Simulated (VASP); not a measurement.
# PW (F-43m) in VASP: further runs, part 3 of 3

VASP 6.6.1. The steps go on from the part before.

### 5 Single point, LDA

This run uses another cell than the first one, of 19.93 Å³/atom.

Input file INCAR:

```
SYSTEM = PW
  PREC = Accurate
  ENCUT = 500
  EDIFF = 1E-6
  ISMEAR = 0
  SIGMA = 0.05
  LREAL = .False.
  LASPH = .True.
  NELM = 120
  ALGO = Normal
  ISIF = 2
  LWAVE = .False.
  LCHARG = .True.
  GGA = CA
  LELF = .True.
  LVHAR = .True.
  NBANDS = 16
  GGA_COMPAT = .False.
```

Input file KPOINTS:

```
Automatic mesh
0
Gamma
  12 12 12
  0 0 0
```

Input file POSCAR:

```
PW
1.0
    0.0000000000      2.7110543390      2.7110543390
    2.7110543390      0.0000000000      2.7110543390
    2.7110543390      2.7110543390      0.0000000000
W P
1 1
Direct
    0.0000000000      0.0000000000      0.0000000000
    0.2500000000      0.2500000000      0.2500000000
```

Potentials or basis: VASP PAW LDA potentials, release 64 (W_sv, P).

Started as:

```
> cat potpaw_LDA.64/W_sv/POTCAR potpaw_LDA.64/P/POTCAR > POTCAR
> mpirun -np 1 vasp_std > vasp.out
```

OUTCAR:

```text
SYSTEM = PW
   PREC = Accurate
   ENCUT = 500
   EDIFF = 1E-6
   ISMEAR = 0
   LREAL = .False.
   LASPH = .True.
   NELM = 120
   ISIF = 2
   GGA = CA

 ion  position               nearest neighbor table
   1  0.000  0.000  0.000-   2 2.35   2 2.35   2 2.35   2 2.35
   2  0.250  0.250  0.250-   1 2.35   1 2.35   1 2.35   1 2.35

  LATTYP: Found a face centered cubic cell.
 ALAT       =     5.4221086780

  Lattice vectors:

 A1 = (   0.0000000000,   2.7110543390,   2.7110543390)
 A2 = (   2.7110543390,   0.0000000000,   2.7110543390)
 A3 = (   2.7110543390,   2.7110543390,   0.0000000000)

Analysis of symmetry for initial positions (statically):
=====================================================================
 Subroutine PRICEL returns:
 Original cell was already a primitive cell.

 Routine SETGRP: Setting up the symmetry group for a
 face centered cubic supercell.

 Subroutine GETGRP returns: Found 24 space group operations
 (whereof 24 operations were pure point group operations)
 out of a pool of 48 trial point group operations.

The static configuration has the point symmetry T_d .

Analysis of symmetry for dynamics (positions and initial velocities):
=====================================================================
 Subroutine PRICEL returns:
 Original cell was already a primitive cell.

 Routine SETGRP: Setting up the symmetry group for a
 face centered cubic supercell.

 Subroutine GETGRP returns: Found 24 space group operations
 (whereof 24 operations were pure point group operations)
 out of a pool of 48 trial point group operations.

The dynamic configuration has the point symmetry T_d .

 Subroutine INISYM returns: Found 24 space group operations
 (whereof 24 operations are pure point group operations),
 and found     1 'primitive' translations

----------------------------------------------------------------------------------------

                                     Primitive cell

  volume of cell :      39.8515

  direct lattice vectors                    reciprocal lattice vectors
     0.000000000  2.711054339  2.711054339    -0.184430092  0.184430092  0.184430092
     2.711054339  0.000000000  2.711054339     0.184430092 -0.184430092  0.184430092
     2.711054339  2.711054339  0.000000000     0.184430092  0.184430092 -0.184430092

  length of vectors
     3.834009815  3.834009815  3.834009815     0.319442289  0.319442289  0.319442289

  position of ions in fractional coordinates (direct lattice)
     0.000000000  0.000000000  0.000000000
     0.250000000  0.250000000  0.250000000

  ion indices of the primitive-cell ions
   primitive index   ion index
                 1           1
                 2           2

----------------------------------------------------------------------------------------

 KPOINTS: Automatic mesh

Automatic generation of k-mesh.
 Grid dimensions read from file:
 generate k-points for:   12   12   12

 Generating k-lattice:

  Cartesian coordinates                     Fractional coordinates (reciprocal lattice)
    -0.015369174  0.015369174  0.015369174     0.083333333  0.000000000  0.000000000
     0.015369174 -0.015369174  0.015369174     0.000000000  0.083333333  0.000000000
     0.015369174  0.015369174 -0.015369174     0.000000000  0.000000000  0.083333333

  Length of vectors
     0.026620191  0.026620191  0.026620191

  Shift w.r.t. Gamma in fractional coordinates (k-lattice)
     0.000000000  0.000000000  0.000000000

 Subroutine IBZKPT returns following result:
 ===========================================

 Found     72 irreducible k-points:

 Following reciprocal coordinates:
            Coordinates               Weight
  0.000000  0.000000  0.000000      1.000000
  0.083333  0.000000  0.000000      8.000000
  0.166667  0.000000  0.000000      8.000000
  0.250000  0.000000  0.000000      8.000000
  0.333333  0.000000  0.000000      8.000000
  0.416667  0.000000  0.000000      8.000000
[... 16 lines left out ...]
  0.500000  0.166667  0.000000     24.000000
 -0.416667  0.166667  0.000000     24.000000
 [... further k-points ...]
   k-points           NKPTS =     72   k-points in BZ     NKDIM =     72   number of bands    NBANDS=     16
   number of dos      NEDOS =    301   number of ions     NIONS =      2
   total plane-waves  NPLWV =  21952
   dimension x,y,z NGX =    28 NGY =   28 NGZ =   28
   dimension x,y,z NGXF=    56 NGYF=   56 NGZF=   56
   ions per type =               1   1
   NGX,Y,Z   is equivalent  to a cutoff of  12.14, 12.14, 12.14 a.u.
   NGXF,Y,Z  is equivalent  to a cutoff of  24.28, 24.28, 24.28 a.u.
 SYSTEM =  PW
   PREC   = accura    normal or accurate (medium, high low for compatibility)
   ISTART =      0    job   : 0-new  1-cont  2-samecut
   ICHARG =      2    charge: 1-file 2-atom 10-const
   ISPIN  =      1    spin polarized calculation?
   LNONCOLLINEAR =      F non collinear calculations
   LSORBIT =      F    spin-orbit coupling
   LASPH  =      T    aspherical Exc in radial PAW
   ENCUT  =  500.0 eV  36.75 Ry    6.06 a.u.   6.99  6.99  6.99*2*pi/ulx,y,z
   NELM   =    120;   NELMIN=  2; NELMDL= -5     # of ELM steps
   EDIFF  = 0.1E-05   stopping-criterion for ELM
   LREAL  =      F    real-space projection
   EDIFFG = 0.1E-04   stopping-criterion for IOM
   NSW    =      0    number of steps for IOM
   IBRION =     -1    ionic relax: 0-MD 1-quasi-New 2-CG
   NFREE  =      0    steps in history (QN), initial steepest desc. (CG)
   ISIF   =      2    stress and relaxation
   ISYM   =      2    0-nonsym 1-usesym 2-fastsym
   POTIM  = 0.5000    time-step for ionic-motion
   TEBEG  =    0.0;   TEEND  =   0.0 temperature during run
   PSTRESS=    0.0 pullay stress
   NELECT =      19.0000    total number of electrons
   NUPDOWN=      -1.0000    fix difference up-down
   EMIN   =  10.00;   EMAX   =-10.00  energy-range for DOS
   EFERMI =   0.00;   METHOD = LEGACY
   ISMEAR =     0;   SIGMA  =   0.05  broadening in eV -4-tet -1-fermi 0-gaus
   EFERMI_NEDOS =   21; number of points for ismear=-14 and -15
   IALGO  =     38    algorithm
   IMIX   =      4    mixing-type and parameters
     AMIX     =   0.40;   BMIX     =  1.00
     AMIX_MAG =   1.60;   BMIX_MAG =  1.00
  volume/ion in A,a.u.               =      19.93       134.47
  Fermi-wavevector in a.u.,A,eV,Ry     =   1.278923  2.416814 22.254296  1.635645
  Thomas-Fermi vector in A             =   2.411438
   LORBIT       =      0    0 simple, 1 ext, 2 COOP (PROOUT), +10 PAW based schemes
   GGA     = CA    functional components
   LHFCALC =     F    Hartree Fock is set to
   AEXX    =    0.0000 exact exchange contribution
   IVDW    =     0    specifies the selected vdW correction
   LEPSILON=     F    determine dielectric tensor
   LRPA    =     F    only Hartree local field effects (RPA)
 non-spin polarized calculation
 Gauss-broadening in eV      SIGMA  =   0.05
  energy-cutoff  :      500.00
  volume of cell :       39.85
 maximum number of plane-waves:      1036
   NGX = 13   NGY = 13   NGZ = 13

 number of electron      19.0000003 magnetization

 Free energy of the ion-electron system (eV)
  ---------------------------------------------------
  ext. energy  EPLUGINS =         0.00000000
  ---------------------------------------------------
  free energy    TOTEN  =       -18.88730101 eV

  energy without entropy =      -18.88346055  energy(sigma->0) =      -18.88538078

 E-fermi :   6.6133     XC(G=0): -11.0370

 val. band max:        6.5928169934   @ k =   0.5000   0.3333   0.1667
 cond. band min:       6.6171012918   @ k =  -0.4167   0.2500   0.0833
 fundamental gap:      0.0242842984
 Fermi energy:         6.6133473048

 k-point     1 :       0.0000    0.0000    0.0000
  band No.  band energies     occupation
      1     -66.8462      2.00000
      2     -31.3414      2.00000
      3     -31.3414      2.00000
      4     -31.3414      2.00000
      5      -5.5537      2.00000
      6       2.4812      2.00000
[... 8 lines left out ...]
     15      15.1787      0.00000
     16      15.1787      0.00000
[... 419 lines left out ...]
 k-point    24 :      -0.4167    0.1667    0.0000
  band No.  band energies     occupation
      1     -66.8446      2.00000
      2     -31.3995      2.00000
      3     -31.3622      2.00000
      4     -31.3534      2.00000
      5      -3.9611      2.00000
      6       1.7572      2.00000
[... 8 lines left out ...]
     15      15.8259      0.00000
     16      16.6604      0.00000

 [... further k-points ...]

------------------------ aborting loop because EDIFF is reached ----------------------------------------

  FORCE on cell =-STRESS in cart. coord.  units (eV):
  Direction    XX          YY          ZZ          XY          YZ          ZX
  --------------------------------------------------------------------------------------
  -------------------------------------------------------------------------------------
  Total       -1.5982545     -1.5982545     -1.5982545      0.0000000      0.0000000     -0.0000000
  in kB      -64.2557295    -64.2557295    -64.2557295      0.0000000      0.0000000     -0.0000000
  external PRESSURE =     -64.2557295 kB  Pullay stress =       0.0000000 kB

 VOLUME and BASIS-vectors are now :
 -----------------------------------------------------------------------------
  energy-cutoff  :      500.00
  volume of cell :       39.85
      direct lattice vectors                 reciprocal lattice vectors
     0.000000000  2.711054339  2.711054339    -0.184430092  0.184430092  0.184430092
     2.711054339  0.000000000  2.711054339     0.184430092 -0.184430092  0.184430092
     2.711054339  2.711054339  0.000000000     0.184430092  0.184430092 -0.184430092

 POSITION                                       TOTAL-FORCE (eV/Angst)
 -----------------------------------------------------------------------------------
      0.00000      0.00000      0.00000        -0.000000     -0.000000     -0.000000
      1.35553      1.35553      1.35553         0.000000      0.000000      0.000000
 -----------------------------------------------------------------------------------
    total drift:                               -0.000001     -0.000001     -0.000000

  FREE ENERGIE OF THE ION-ELECTRON SYSTEM (eV)
  ---------------------------------------------------
  free  energy   TOTEN  =       -18.8873010110 eV

  energy  without entropy=      -18.8834605482  energy(sigma->0) =      -18.88538078
```

Wall time 19 s (1 thread of Intel Xeon 8481C, shared host); peak memory 0.17 GiB.

Results:

| Item | Value |
| --- | --- |
| Free energy | -18.8873 eV |
| Pressure | -6.4 GPa |
| Band gap on the k mesh | zero (an odd number of electrons rules out a gap without spin polarisation) |

Caveat: the cell stands under tension; spin-orbit coupling is left out, which moves the levels of the heavy elements; an odd number of electrons without spin polarisation forces a metal; a magnetic or distorted state may lie lower.

### 6 Summary

```tsv
level	potentials or basis	cell	gap on the mesh (eV)	pressure (GPa)
PBE	VASP PAW PBE potentials, release 64 (W_sv, P)	a = 3.762 Å, angles 60.0°, 2 atoms	none	9.2
PBE	VASP PAW PBE potentials, release 64 (W_sv, P)	a = 3.782 Å, angles 60.0°, 2 atoms	none	6.5
PBE	VASP PAW PBE potentials, release 64 (W_sv, P)	a = 3.834 Å, angles 60.0°, 2 atoms	none	0.0
LDA	VASP PAW LDA potentials, release 64 (W_sv, P)	a = 3.834 Å, angles 60.0°, 2 atoms	none	-6.4
```

Alike in all rows: task single point; no spin polarisation; k mesh 12 × 12 × 12; cutoff (eV) 500; smearing gaussian 0.05 eV.

Caveats: spin-orbit coupling is left out, which moves the levels of the heavy elements; an odd number of electrons without spin polarisation forces a metal; a magnetic or distorted state may lie lower; the cell stands under pressure (at least some runs); the cell stands under tension (at least some runs).

Absolute energies hang on the potentials; compare differences alone.

The gap in the log of VASP goes by the Fermi energy; the results here count the filled bands.